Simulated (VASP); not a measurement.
Computed with PBE GGA, VASP's PBE PAW potentials (set 64) (plane waves; VASP).

VASP input:

KPOINTS:
```
Automatic mesh
0
Gamma
5 5 1
0 0 0
```

INCAR:
```
LASPH  =  .TRUE.   ! aspherical one-centre terms
NELMIN  =  4
ALGO  =  Normal   ! blocked Davidson
GGA  =  PE
EDIFF  =  1E-6   ! SCF stop (eV)
LORBIT  =  11   ! lm-projected
LREAL  =  .FALSE.
PREC  =  Normal
LVHAR  =  .TRUE.
IDIPOL  =  3
LCHARG  =  .FALSE.
SYSTEM  =  BaS(100) slab
NELM  =  100   ! most electronic steps
SIGMA  =  0.05
DIPOL  =  0.5 0.5 0.5
LDIPOL  =  .TRUE.
LMAXMIX  =  4
ENCUT  =  400   ! plane-wave cut-off (eV)
LWAVE  =  .FALSE.
ISMEAR  =  0   ! Gaussian
```

File POSCAR:
```
BaS(100) slab
1
    4.5650117820     0.0000000000     0.0000000000
    0.0000000000     4.5650117820     0.0000000000
    0.0000000000     0.0000000000    34.5224057904
Ba S
6 6
Direct
  1.0000000000   0.5000000000   0.2674917618
  0.5000000000   1.0000000000   0.3589353099
  0.0000000000   0.5000000000   0.4530959233
  0.5000000000   1.0000000000   0.5469040767
  1.0000000000   0.5000000000   0.6410646901
  0.5000000000   0.0000000000   0.7325082382
  1.0000000000   0.5000000000   0.3587735804
  0.5000000000   1.0000000000   0.2670414641
  1.0000000000   0.5000000000   0.5466842640
  0.5000000000   0.0000000000   0.4533157360
  0.0000000000   0.5000000000   0.7329585359
  0.5000000000   0.0000000000   0.6412264196
```

POTCAR, in this order: Ba_sv S (PBE.64 set). Program: vasp_std. Read from the step before: WAVECAR.

The resulting files:

### OUTCAR
```
 ion  position               nearest neighbor table
   1  0.000  0.500  0.267-   7 3.15   8 3.23   8 3.23   8 3.23   8 3.23   2 4.52   2 4.52   2 4.52
                             2 4.52
   2  0.500  0.000  0.359-   8 3.17   7 3.23   7 3.23   7 3.23   7 3.23  10 3.26   1 4.52   1 4.52
                             1 4.52   1 4.52   3 4.58   3 4.58   3 4.58   3 4.58
   3  0.000  0.500  0.453-  10 3.23  10 3.23  10 3.23  10 3.23   9 3.23   7 3.26   4 4.57   4 4.57
                             4 4.57   4 4.57   2 4.58   2 4.58   2 4.58   2 4.58
   4  0.500  0.000  0.547-   9 3.23   9 3.23   9 3.23   9 3.23  10 3.23  12 3.26   3 4.57   3 4.57
                             3 4.57   3 4.57   5 4.58   5 4.58   5 4.58   5 4.58
   5  0.000  0.500  0.641-  11 3.17  12 3.23  12 3.23  12 3.23  12 3.23   9 3.26   6 4.52   6 4.52
                             6 4.52   6 4.52   4 4.58   4 4.58   4 4.58   4 4.58
   6  0.500  0.000  0.733-  12 3.15  11 3.23  11 3.23  11 3.23  11 3.23   5 4.52   5 4.52   5 4.52
                             5 4.52
   7  0.000  0.500  0.359-   1 3.15   2 3.23   2 3.23   2 3.23   2 3.23   3 3.26
   8  0.500  0.000  0.267-   2 3.17   1 3.23   1 3.23   1 3.23   1 3.23
   9  0.000  0.500  0.547-   4 3.23   4 3.23   4 3.23   4 3.23   3 3.23   5 3.26
  10  0.500  0.000  0.453-   3 3.23   3 3.23   3 3.23   3 3.23   4 3.23   2 3.26
  11  0.000  0.500  0.733-   5 3.17   6 3.23   6 3.23   6 3.23   6 3.23
  12  0.500  0.000  0.641-   6 3.15   5 3.23   5 3.23   5 3.23   5 3.23   4 3.26
  LATTYP: Found a simple tetragonal cell.
 ALAT       =     4.5650117820
 C/A-ratio  =     7.5623913889
 Subroutine PRICEL returns:
 Original cell was already a primitive cell.
 Subroutine GETGRP returns: Found 16 space group operations
The static configuration has the point symmetry D_2d.
 The point group associated with its full space group is D_4h.
The dynamic configuration has the point symmetry D_2d.
 Subroutine INISYM returns: Found 16 space group operations
 Subroutine IBZKPT returns following result:
 Found      6 irreducible k-points:

 Following reciprocal coordinates:
            Coordinates               Weight
  0.000000  0.000000  0.000000      1.000000
  0.200000  0.000000  0.000000      4.000000
  0.400000  0.000000  0.000000      4.000000
  0.200000  0.200000  0.000000      4.000000
  0.400000  0.200000  0.000000      8.000000
  0.400000  0.400000  0.000000      4.000000
...
```

File OSZICAR:
```
       N       E                     dE             d eps       ncg     rms          rms(c)
DAV:   1    -0.603517111997E+02   -0.60352E+02   -0.29892E-04   822   0.916E-02    0.221E-02
DAV:   2    -0.603516931439E+02    0.18056E-04   -0.91242E-05   741   0.353E-02    0.148E-02
DAV:   3    -0.603516861675E+02    0.69764E-05   -0.12778E-05   816   0.149E-02    0.117E-02
DAV:   4    -0.603516813144E+02    0.48530E-05   -0.96954E-06   695   0.163E-02    0.630E-03
DAV:   5    -0.603516801533E+02    0.11611E-05   -0.63623E-06   711   0.105E-02    0.514E-03
DAV:   6    -0.603516801646E+02   -0.11254E-07   -0.44675E-07   478   0.237E-03
   1 F= -.60351680E+02 E0= -.60351680E+02  d E =-.145266E-19
```

File OUTCAR:
```
------------------------ aborting loop because EDIFF is reached ----------------------------------------
  FORCE on cell =-STRESS in cart. coord.  units (eV):
  Direction    XX          YY          ZZ          XY          YZ          ZX
  --------------------------------------------------------------------------------------
  Total       -1.9579302     -1.9579302     -0.5760707      0.0000000      0.0000000      0.0000000
  in kB       -4.3603658     -4.3603658     -1.2829258      0.0000000      0.0000000      0.0000000
  external PRESSURE =      -3.3345524 kB  Pullay stress =       0.0000000 kB
  volume of cell :      719.42
      direct lattice vectors                 reciprocal lattice vectors
     4.565011782  0.000000000  0.000000000     0.219057485  0.000000000  0.000000000
     0.000000000  4.565011782  0.000000000     0.000000000  0.219057485  0.000000000
     0.000000000  0.000000000 34.522405790     0.000000000  0.000000000  0.028966695
 POSITION                                       TOTAL-FORCE (eV/Angst)
 -----------------------------------------------------------------------------------
      0.00000      2.28251      9.23446         0.000000      0.000000      0.008752
      2.28251      0.00000     12.39131         0.000000     -0.000000      0.021305
      0.00000      2.28251     15.64196         0.000000     -0.000000     -0.000637
      2.28251      0.00000     18.88044         0.000000      0.000000      0.000637
      0.00000      2.28251     22.13110         0.000000     -0.000000     -0.021305
      2.28251      0.00000     25.28795         0.000000     -0.000000     -0.008752
      0.00000      2.28251     12.38573        -0.000000     -0.000000     -0.001490
      2.28251      0.00000      9.21891         0.000000      0.000000      0.011519
      0.00000      2.28251     18.87286         0.000000     -0.000000      0.004093
      2.28251      0.00000     15.64955         0.000000     -0.000000     -0.004093
      0.00000      2.28251     25.30349         0.000000     -0.000000     -0.011519
      2.28251      0.00000     22.13668         0.000000      0.000000      0.001490
 -----------------------------------------------------------------------------------
    total drift:                                0.000000      0.000000     -0.000000
  FREE ENERGIE OF THE ION-ELECTRON SYSTEM (eV)
  ---------------------------------------------------
  free  energy   TOTEN  =       -60.3516801646 eV

  energy  without entropy=      -60.3516801646  energy(sigma->0) =      -60.35168016

 total charge

# of ion       s       p       d       tot
------------------------------------------
    1        2.007   5.608   0.257   7.873
    2        2.009   5.618   0.266   7.893
    3        2.008   5.617   0.260   7.885
    4        2.008   5.617   0.260   7.885
    5        2.009   5.618   0.266   7.893
    6        2.007   5.608   0.257   7.873
    7        1.321   2.420   0.000   3.740
    8        1.322   2.400   0.000   3.721
    9        1.321   2.416   0.000   3.737
   10        1.321   2.416   0.000   3.737
   11        1.322   2.400   0.000   3.721
   12        1.321   2.420   0.000   3.740
--------------------------------------------------
tot         19.975  48.158   1.566  69.699
```
(Selected blocks of OUTCAR.)

File OUTCAR:
```
 val. band max:       -1.0332386698   @ k =   0.0000   0.0000   0.0000

 cond. band min:       1.0227163280   @ k =   0.0000   0.0000   0.0000


 Fermi energy:        -0.7173881522

 k-point     1 :       0.0000    0.0000    0.0000
  band No.  band energies     occupation
      1     -27.6180      2.00000
      2     -27.6180      2.00000
      3     -27.3962      2.00000
      4     -27.3726      2.00000
      5     -27.2856      2.00000
      6     -27.2853      2.00000
      7     -13.1102      2.00000
      8     -13.0975      2.00000
      9     -12.9135      2.00000
     10     -12.8895      2.00000
     11     -12.7121      2.00000
     12     -12.7121      2.00000
     13     -12.7119      2.00000
     14     -12.7119      2.00000
     15     -12.7049      2.00000
     16     -12.5969      2.00000
     17     -12.5969      2.00000
     18     -12.5263      2.00000
     19     -12.5263      2.00000
     20     -12.5263      2.00000
     21     -12.4469      2.00000
     22     -12.4469      2.00000
     23     -12.4347      2.00000
     24     -12.4347      2.00000
     25     -11.4055      2.00000
     26     -11.3390      2.00000
     27     -11.1790      2.00000
     28     -11.1584      2.00000
     29     -10.9351      2.00000
     30     -10.9339      2.00000
     31      -2.3237      2.00000
     32      -2.2742      2.00000
     33      -1.9934      2.00000
     34      -1.8443      2.00000
     35      -1.4841      2.00000
     36      -1.3872      2.00000
     37      -1.3872      2.00000
     38      -1.3709      2.00000
     39      -1.3709      2.00000
     40      -1.3516      2.00000
     41      -1.3516      2.00000
     42      -1.3057      2.00000
     43      -1.2582      2.00000
     44      -1.2582      2.00000
     45      -1.0371      2.00000
     46      -1.0371      2.00000
     47      -1.0332      2.00000
     48      -1.0332      2.00000
     49       1.0227      0.00000
     50       1.1951      0.00000
     51       1.4731      0.00000
...
```

Unless said otherwise, spin-orbit coupling is left out, though it shifts the bands of the heavy elements here.

The cell is a thin slab with vacuum, built from BaS (rock salt): (100) face.
